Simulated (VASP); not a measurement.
A convergence study with VASP on BaTiO3 (cubic perovskite): one setting is varied, all else stays as given below, so the limit is that of these other settings. Each run relaxes cell and ions from the cell shown.

```xyz
5
Lattice="4.0000 0.0000 0.0000 0.0000 4.0000 0.0000 0.0000 0.0000 4.0000" Properties=species:S:1:pos:R:3 pbc="T T T"
Ba     0.0000     0.0000     0.0000
Ti     2.0000     2.0000     2.0000
O      2.0000     0.0000     2.0000
O      0.0000     2.0000     2.0000
O      2.0000     2.0000     0.0000
```

Level of theory: PBE GGA, VASP's PBE PAW potentials (set 64) (plane waves; VASP 6.6.1). The tightest run used: 700 eV cut-off, 9×9×9 Γ-centred mesh, Gaussian smearing of 0.050 eV, potentials Ba_sv Ti_sv O.

Gaps are read on the run's mesh, which can miss a band edge. Here the valence-band top lies at R, which only even Γ-centred meshes contain, so odd meshes, 9×9×9 among them, give too wide a gap; a gap difference between an even and an odd mesh is partly this sampling effect, not the even mesh's error.

```tsv
setting	relaxed volume (Å³/atom)	E (eV/atom)	gap on the mesh (eV)	irreducible k-points
2×2×2 mesh	13.294	-7.8480	1.290	4
3×3×3 mesh	13.126	-7.9802	1.787	4
4×4×4 mesh	13.108	-7.9965	1.684	10
```

Q: These are the cheaper rows. Estimate the results at 9×9×9 mesh, and how far the last row shown lies from them.

A: 
```csv
quantity,tightest run,last row shown is off by
relaxed volume (Å³/atom),13.104,0.003
E (eV/atom),-7.9999,0.0034
gap on the mesh (eV),1.739,-0.055
```

Left out are rungs that failed or repeat a setting and relaxations that didn't move; long series are thinned to 24 rows.

The compound is BaTiO3 in the cubic perovskite structure, the ideal cubic form; the compound distorts at low or room temperature.
